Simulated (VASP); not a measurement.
# Lattice vibrations of MgI2, part 4 of 5

How does the lattice of MgI2 vibrate? The start is a cell from a database of measured crystal structures.

VASP 6.6.1; LDA; plane waves and PAW (I, Mg).

So far. Step 3 (Relax the host again, on a new basis): The start already met the threshold, so nothing moved. Step 4 (Tight relaxation): The run ended after 9 ionic steps, 0.000 eV below its first step, once forces and stress met EDIFFG = -0.002.

The database entry behind the starting cell has ideal inner coordinates that were not refined, so it need not match the best structure at ambient conditions.

## (6) Force constants in the supercell

System of this step: MgI2. The cell holds 54 atoms: 36 I and 18 Mg. Its edges and angles: a = 12.212 Å, b = 12.212 Å, c = 13.365 Å, α = 90.0°, β = 90.0°, γ = 120.0°. It derives from MgI2.

Each independent atom is moved by 0.015 Å both ways; the forces give the force constants out to half the supercell.

INCAR reads:

```
SYSTEM = MgI2
PREC = Accurate
ENCUT = 350
EDIFF = 1E-07
NELM = 120
ISMEAR = 0
SIGMA = 0.05
LREAL = Auto
ALGO = Fast
GGA = CA
NBANDS = 184
LWAVE = .FALSE.
LCHARG = .FALSE.
KPAR = 4
LASPH = .TRUE.
IBRION = 6
NSW = 1
NFREE = 2
POTIM = 0.015
ISIF = 0
ADDGRID = .TRUE.
```

POSCAR reads:

```
MgI2
1.0
   12.2122872246      0.0000000000      0.0000000000
   -6.1061436120     10.5761509749      0.0000000000
    0.0000000000      0.0000000000     13.3647312766
I Mg
36 18
Direct
    0.2222222222      0.1111111111      0.3760635312
    0.2222222222      0.1111111111      0.8760635312
    0.2222222222      0.4444444444      0.3760635312
    0.2222222222      0.4444444444      0.8760635312
    0.2222222222      0.7777777778      0.3760635312
    0.2222222222      0.7777777778      0.8760635312
    0.5555555556      0.1111111111      0.3760635312
    0.5555555556      0.1111111111      0.8760635312
    0.5555555556      0.4444444444      0.3760635312
    0.5555555556      0.4444444444      0.8760635312
    0.5555555556      0.7777777778      0.3760635312
    0.5555555556      0.7777777778      0.8760635312
    0.8888888889      0.1111111111      0.3760635312
    0.8888888889      0.1111111111      0.8760635312
    0.8888888889      0.4444444444      0.3760635312
    0.8888888889      0.4444444444      0.8760635312
    0.8888888889      0.7777777778      0.3760635312
    0.8888888889      0.7777777778      0.8760635312
    0.1111111111      0.2222222222      0.1239364688
    0.1111111111      0.2222222222      0.6239364688
    0.1111111111      0.5555555556      0.1239364688
    0.1111111111      0.5555555556      0.6239364688
    0.1111111111      0.8888888889      0.1239364688
    0.1111111111      0.8888888889      0.6239364688
    0.4444444444      0.2222222222      0.1239364688
    0.4444444444      0.2222222222      0.6239364688
    0.4444444444      0.5555555556      0.1239364688
    0.4444444444      0.5555555556      0.6239364688
    0.4444444444      0.8888888889      0.1239364688
    0.4444444444      0.8888888889      0.6239364688
    0.7777777778      0.2222222222      0.1239364688
    0.7777777778      0.2222222222      0.6239364688
    0.7777777778      0.5555555556      0.1239364688
    0.7777777778      0.5555555556      0.6239364688
    0.7777777778      0.8888888889      0.1239364688
    0.7777777778      0.8888888889      0.6239364688
    0.0000000000      0.0000000000      0.0000000000
    0.0000000000      0.0000000000      0.5000000000
    0.0000000000      0.3333333333      0.0000000000
    0.0000000000      0.3333333333      0.5000000000
    0.0000000000      0.6666666667      0.0000000000
    0.0000000000      0.6666666667      0.5000000000
    0.3333333333      0.0000000000      0.0000000000
    0.3333333333      0.0000000000      0.5000000000
    0.3333333333      0.3333333333      0.0000000000
    0.3333333333      0.3333333333      0.5000000000
    0.3333333333      0.6666666667      0.0000000000
    0.3333333333      0.6666666667      0.5000000000
    0.6666666667      0.0000000000      0.0000000000
    0.6666666667      0.0000000000      0.5000000000
    0.6666666667      0.3333333333      0.0000000000
    0.6666666667      0.3333333333      0.5000000000
    0.6666666667      0.6666666667      0.0000000000
    0.6666666667      0.6666666667      0.5000000000
```

KPOINTS reads:

```
Automatic mesh
0
Gamma
2 2 2
0 0 0
```

The projector-augmented-wave data sets are I and Mg (LDA family, release 64).

On the command line:

```console
$ mpirun -np 4 vasp_std
```

Output:

```text
[banner, memory and clock lines left out]
running    4 mpi-ranks, on    1 nodes
 distrk:  each k-point on    1 cores,    4 groups
 distr:  one band on    1 cores,    1 groups

 POSCAR found type information on POSCAR I Mg
 POSCAR found :  2 types and      54 ions
 LDA part: xc-table for (Slater(with rela. corr.)+CA(PZ))
 , standard interpolation
 POSCAR, INCAR and KPOINTS ok, starting setup
 FFT: planning ... GRIDC
 FFT: planning ... GRID_SOFT
 FFT: planning ... GRID
 WAVECAR not read
 entering main loop
       N       E                     dE             d eps       ncg     rms          rms(c)
DAV:   1     0.136509862200E+04    0.13651E+04   -0.84169E+04  1480   0.920E+02
DAV:   2    -0.190857372459E+02   -0.13842E+04   -0.13358E+04  1864   0.170E+02
DAV:   3    -0.162346216110E+03   -0.14326E+03   -0.14255E+03  1720   0.603E+01
DAV:   4    -0.166458764607E+03   -0.41125E+01   -0.41061E+01  1808   0.122E+01
DAV:   5    -0.166546058946E+03   -0.87294E-01   -0.87248E-01  1720   0.195E+00    0.188E+01
RMM:   6    -0.164330882897E+03    0.22152E+01   -0.24892E+00  1472   0.209E+00    0.117E+01
RMM:   7    -0.163827720489E+03    0.50316E+00   -0.40653E+00  1472   0.257E+00    0.195E+00
RMM:   8    -0.163726740376E+03    0.10098E+00   -0.56784E-01  1472   0.121E+00    0.412E-01
RMM:   9    -0.163726837606E+03   -0.97231E-04   -0.30914E-02  1505   0.378E-01    0.317E-01
RMM:  10    -0.163727599535E+03   -0.76193E-03   -0.81330E-03  1633   0.163E-01    0.426E-01
RMM:  11    -0.163727894830E+03   -0.29529E-03   -0.17699E-03  1472   0.705E-02    0.607E-01
RMM:  12    -0.163727589413E+03    0.30542E-03   -0.50135E-04  1477   0.410E-02    0.661E-01
RMM:  13    -0.163727735789E+03   -0.14638E-03   -0.61108E-04  1472   0.383E-02    0.109E+00
RMM:  14    -0.163727588059E+03    0.14773E-03   -0.57046E-05  1473   0.162E-02    0.897E-01
RMM:  15    -0.163727390551E+03    0.19751E-03   -0.65178E-05  1472   0.153E-02    0.524E-01
RMM:  16    -0.163727327116E+03    0.63435E-04   -0.40549E-05  1472   0.129E-02    0.278E-01
RMM:  17    -0.163727298895E+03    0.28221E-04   -0.57449E-05  1519   0.139E-02    0.129E-02
RMM:  18    -0.163727299988E+03   -0.10936E-05   -0.19104E-05  1474   0.796E-03    0.373E-02
RMM:  19    -0.163727299288E+03    0.70096E-06   -0.27213E-06  1536   0.336E-03    0.302E-02
RMM:  20    -0.163727298906E+03    0.38128E-06   -0.10095E-06  1390   0.165E-03    0.139E-02
RMM:  21    -0.163727298794E+03    0.11271E-06   -0.45030E-07  1250   0.964E-04    0.520E-03
RMM:  22    -0.163727298781E+03    0.12200E-07   -0.87474E-08   896   0.482E-04
   1 F= -.16372730E+03 E0= -.16372730E+03  d E =-.188301E-13
 Found     4 degrees of freedom:
 Finite differences POTIM= 0.01500 DOF=   4
 bond charge predicted
       N       E                     dE             d eps       ncg     rms          rms(c)
DAV:   1    -0.163726319246E+03    0.97955E-03   -0.17699E-01  3344   0.630E-01    0.142E-01
RMM:   2    -0.163726879755E+03   -0.56051E-03   -0.62810E-03  2944   0.133E-01    0.294E-02
RMM:   3    -0.163726918932E+03   -0.39177E-04   -0.61823E-04  2943   0.521E-02    0.303E-02
RMM:   4    -0.163726919627E+03   -0.69528E-06   -0.12648E-04  2946   0.235E-02    0.139E-02
RMM:   5    -0.163726920915E+03   -0.12881E-05   -0.27060E-05  2984   0.106E-02    0.388E-03
RMM:   6    -0.163726921478E+03   -0.56298E-06   -0.69046E-06  3107   0.517E-03    0.793E-04
RMM:   7    -0.163726921583E+03   -0.10475E-06   -0.11763E-06  2647   0.220E-03    0.766E-04
RMM:   8    -0.163726921600E+03   -0.17078E-07   -0.20033E-07  1947   0.899E-04
   2 F= -.16372692E+03 E0= -.16372692E+03  d E =-.841266E-12
[...]
3 F= -.16372691E+03 E0= -.16372691E+03  d E =-.131708E-11
[...]
4 F= -.16372685E+03 E0= -.16372685E+03  d E =-.137479E-11
[...]
5 F= -.16372684E+03 E0= -.16372684E+03  d E =-.219945E-11
[...]
6 F= -.16372686E+03 E0= -.16372686E+03  d E =-.211961E-11
[...]
7 F= -.16372686E+03 E0= -.16372686E+03  d E =-.208304E-11
[...]
8 F= -.16372688E+03 E0= -.16372688E+03  d E =-.220054E-11
 Finite differences progress:
  Degree of freedom:   4/  4
  Displacement:        1/  2
  Total:               7/  8
 bond charge predicted
       N       E                     dE             d eps       ncg     rms          rms(c)
DAV:   1    -0.163726937594E+03   -0.55607E-04   -0.38298E-02  1488   0.368E-01    0.182E-01
RMM:   2    -0.163726920952E+03    0.16642E-04   -0.16620E-03  1472   0.657E-02    0.469E-02
RMM:   3    -0.163726895386E+03    0.25566E-04   -0.29242E-04  1472   0.277E-02    0.284E-02
RMM:   4    -0.163726880643E+03    0.14743E-04   -0.10869E-04  1485   0.151E-02    0.792E-03
RMM:   5    -0.163726881859E+03   -0.12158E-05   -0.26304E-05  1536   0.753E-03    0.709E-03
RMM:   6    -0.163726881859E+03   -0.52751E-09   -0.33823E-06  1460   0.340E-03    0.282E-03
RMM:   7    -0.163726881941E+03   -0.82287E-07   -0.11616E-06  1399   0.190E-03    0.141E-03
RMM:   8    -0.163726881944E+03   -0.27994E-08   -0.30979E-07  1020   0.978E-04
   9 F= -.16372688E+03 E0= -.16372688E+03  d E =-.229298E-11
 Finite differences progress:
  Degree of freedom:   4/  4
  Displacement:        2/  2
  Total:               8/  8
```

The job ended after 60 min (4 MPI ranks of AMD EPYC 7R43, shared host; peak memory 9 GiB).

Parts of OUTCAR (step 6):

```text
   k-points           NKPTS =      4   k-points in BZ     NKDIM =      4   number of bands    NBANDS=    184

   ENCUT  =  350.0 eV  25.72 Ry    5.07 a.u.  18.63 18.63 20.39*2*pi/ulx,y,z

   NELECT =     288.0000    total number of electrons

 E-fermi :   3.0896

 k-point     1 :       0.0000    0.0000    0.0000
  band No.  band energies     occupation
    ...
    140       2.6197      2.00000
    141       2.6197      2.00000
    142       2.7618      2.00000
    143       2.7618      2.00000
    144       2.8597      2.00000
    145       6.4555      0.00000
    146       6.4555      0.00000
    147       6.4725      0.00000
    148       6.6236      0.00000
    149       6.6236      0.00000
    ...

 POSITION                                       TOTAL-FORCE (eV/Angst)
 -----------------------------------------------------------------------------------
      2.03538      1.17513      5.02599         0.000205      0.000119      0.003631
      2.03538      1.17513     11.70835         0.009109      0.005259     -0.010466
      0.00000      4.70051      5.02599        -0.000000     -0.001228     -0.000818
      0.00000      4.70051     11.70835        -0.000000     -0.001210     -0.002837
     -2.03538      8.22590      5.02599        -0.001063      0.000614     -0.000818
     -2.03538      8.22590     11.70835        -0.001048      0.000605     -0.002837
      6.10614      1.17513      5.02599        -0.000000     -0.000218     -0.000692
      6.10614      1.17513     11.70835        -0.000000     -0.000159     -0.002093
      4.07076      4.70051      5.02599        -0.000188      0.000109     -0.000692
      4.07076      4.70051     11.70835        -0.000138      0.000080     -0.002093
      2.03538      8.22590      5.02599         0.001063      0.000614     -0.000818
      2.03538      8.22590     11.70835         0.001048      0.000605     -0.002837
     10.17691      1.17513      5.02599        -0.000205      0.000119      0.003631
     10.17691      1.17513     11.70835        -0.009109      0.005259     -0.010466
      8.14152      4.70051      5.02599         0.000188      0.000109     -0.000692
      8.14152      4.70051     11.70835         0.000138      0.000080     -0.002093
      6.10614      8.22590      5.02599        -0.000000     -0.000237      0.003631
      6.10614      8.22590     11.70835        -0.000000     -0.010518     -0.010466
      0.00000      2.35026      1.65638        -0.000000     -0.009598     -0.016454
      0.00000      2.35026      8.33874         0.000000      0.000143     -0.002614
     -2.03538      5.87564      1.65638        -0.000514     -0.000297     -0.000133
     -2.03538      5.87564      8.33874        -0.000465     -0.000268      0.001270
     -4.07076      9.40102      1.65638        -0.008312      0.004799     -0.016454
     -4.07076      9.40102      8.33874         0.000124     -0.000072     -0.002614
[...]
-----------------------------------------------------------------------------------
    total drift:                                0.000000      0.000000      0.000621

  FREE ENERGIE OF THE ION-ELECTRON SYSTEM (eV)
  ---------------------------------------------------
  free  energy   TOTEN  =      -163.7268819442 eV

  energy  without entropy=     -163.7268819442  energy(sigma->0) =     -163.72688194

 Eigenvectors and eigenvalues of the dynamical matrix
 ----------------------------------------------------

   1 f  =    8.884362 THz    55.822092 2PiTHz  296.350415 cm-1    36.742752 meV
             X         Y         Z           dx          dy          dz
      2.035381  1.175128  5.025988    -0.000000    0.000000   -0.049064
      2.035381  1.175128 11.708354    -0.000000    0.000000    0.049064
      0.000000  4.700512  5.025988    -0.000000   -0.000000   -0.049064
      0.000000  4.700512 11.708354    -0.000000    0.000000    0.049064
     -2.035381  8.225895  5.025988    -0.000000   -0.000000   -0.049064
     -2.035381  8.225895 11.708354     0.000000   -0.000000    0.049064
      6.106144  1.175128  5.025988     0.000000    0.000000   -0.049064
      6.106144  1.175128 11.708354     0.000000    0.000000    0.049064
      4.070762  4.700512  5.025988    -0.000000   -0.000000   -0.049064
      4.070762  4.700512 11.708354     0.000000    0.000000    0.049064
      2.035381  8.225895  5.025988    -0.000000    0.000000   -0.049064
      2.035381  8.225895 11.708354     0.000000   -0.000000    0.049064
     10.176906  1.175128  5.025988    -0.000000    0.000000   -0.049064
     10.176906  1.175128 11.708354     0.000000    0.000000    0.049064
      8.141525  4.700512  5.025988     0.000000   -0.000000   -0.049064
      8.141525  4.700512 11.708354     0.000000    0.000000    0.049064
      6.106144  8.225895  5.025988     0.000000    0.000000   -0.049064
      6.106144  8.225895 11.708354    -0.000000   -0.000000    0.049064
      0.000000  2.350256  1.656378    -0.000000    0.000000    0.049064
      0.000000  2.350256  8.338743    -0.000000    0.000000   -0.049064
     -2.035381  5.875639  1.656378     0.000000   -0.000000    0.049064
     -2.035381  5.875639  8.338743    -0.000000   -0.000000   -0.049064
     -4.070762  9.401023  1.656378     0.000000    0.000000    0.049064
     -4.070762  9.401023  8.338743    -0.000000   -0.000000   -0.049064
[...]
4.070762  7.050767  0.000000    -0.000000   -0.000000   -0.225257
      4.070762  7.050767  6.682366     0.000000   -0.000000    0.225257

   2 f  =    8.127623 THz    51.067361 2PiTHz  271.108318 cm-1    33.613132 meV
             X         Y         Z           dx          dy          dz
      2.035381  1.175128  5.025988     0.000000   -0.000000   -0.049512
      2.035381  1.175128 11.708354     0.000000    0.000000   -0.049512
      0.000000  4.700512  5.025988     0.000000    0.000000   -0.049512
      0.000000  4.700512 11.708354     0.000000    0.000000   -0.049512
     -2.035381  8.225895  5.025988     0.000000    0.000000   -0.049512
     -2.035381  8.225895 11.708354     0.000000    0.000000   -0.049512
      6.106144  1.175128  5.025988    -0.000000   -0.000000   -0.049512
      6.106144  1.175128 11.708354    -0.000000   -0.000000   -0.049512
      4.070762  4.700512  5.025988    -0.000000   -0.000000   -0.049512
      4.070762  4.700512 11.708354    -0.000000   -0.000000   -0.049512
      2.035381  8.225895  5.025988    -0.000000    0.000000   -0.049512
      2.035381  8.225895 11.708354    -0.000000   -0.000000   -0.049512
     10.176906  1.175128  5.025988    -0.000000   -0.000000   -0.049512
     10.176906  1.175128 11.708354    -0.000000   -0.000000   -0.049512
      8.141525  4.700512  5.025988    -0.000000    0.000000   -0.049512
      8.141525  4.700512 11.708354    -0.000000   -0.000000   -0.049512
      6.106144  8.225895  5.025988     0.000000    0.000000   -0.049512
      6.106144  8.225895 11.708354     0.000000   -0.000000   -0.049512
      0.000000  2.350256  1.656378     0.000000    0.000000   -0.049512
      0.000000  2.350256  8.338743     0.000000   -0.000000   -0.049512
     -2.035381  5.875639  1.656378     0.000000    0.000000   -0.049512
     -2.035381  5.875639  8.338743     0.000000    0.000000   -0.049512
     -4.070762  9.401023  1.656378     0.000000    0.000000   -0.049512
     -4.070762  9.401023  8.338743     0.000000    0.000000   -0.049512
[...]
4.070762  7.050767  0.000000     0.000000    0.000000    0.225061
      4.070762  7.050767  6.682366     0.000000    0.000000    0.225061

   3 f  =    7.884477 THz    49.539630 2PiTHz  262.997846 cm-1    32.607562 meV
             X         Y         Z           dx          dy          dz
    [... 9114 further lines ...]
      6.106144  3.525384  6.682366    -0.063971   -0.030024   -0.000000
      4.070762  7.050767  0.000000    -0.063971   -0.030024   -0.000000
      4.070762  7.050767  6.682366    -0.063971   -0.030024   -0.000000

 ELASTIC MODULI CONTR FROM IONIC RELAXATION (kBar)
 Direction    XX          YY          ZZ          XY          YZ          ZX
 --------------------------------------------------------------------------------
 XX           0.0000      0.0000      0.0000      0.0000      0.0000      0.0000
 YY           0.0000      0.0000      0.0000      0.0000      0.0000      0.0000
 ZZ           0.0000      0.0000      0.0000      0.0000      0.0000      0.0000
 XY           0.0000      0.0000      0.0000      0.0000      0.0000      0.0000
 YZ           0.0000      0.0000      0.0000      0.0000      0.0000      0.0000
 ZX           0.0000      0.0000      0.0000      0.0000      0.0000      0.0000
 --------------------------------------------------------------------------------

[... 1 part as in an earlier step ...]

[... 11 further parts left out ...]
```

The last energy, forces, stress and levels in OUTCAR belong to the last displaced cell, not to the cell of POSCAR.

Numbers from this step:

* electrons: 288
* lowest frequency: -1.81e-6 cm⁻¹
* highest frequency: 297.1 cm⁻¹
* dynamically stable: yes
* zero point energy: 22.64 meV/atom
* heat capacity 300: 24.04 J/K/mol of atoms
* entropy 300: 43.18 J/K/mol of atoms

(Continued in part 5 of 5.)

[Lines on the potential files, build, host, timing and source positions are cut from VASP's logs without a mark.]

[Logs are printed without paths, hosts, clocks, repeated set-up lines and the standing remarks that a program may print on its own settings, such as how far it seeks lower states.]

[Hosts, paths, dates, database ids (printed as entryN), source tags and the programs' standing remarks are cut or masked in the printed files.]

[Runs that stopped without an error message from VASP are left out.]
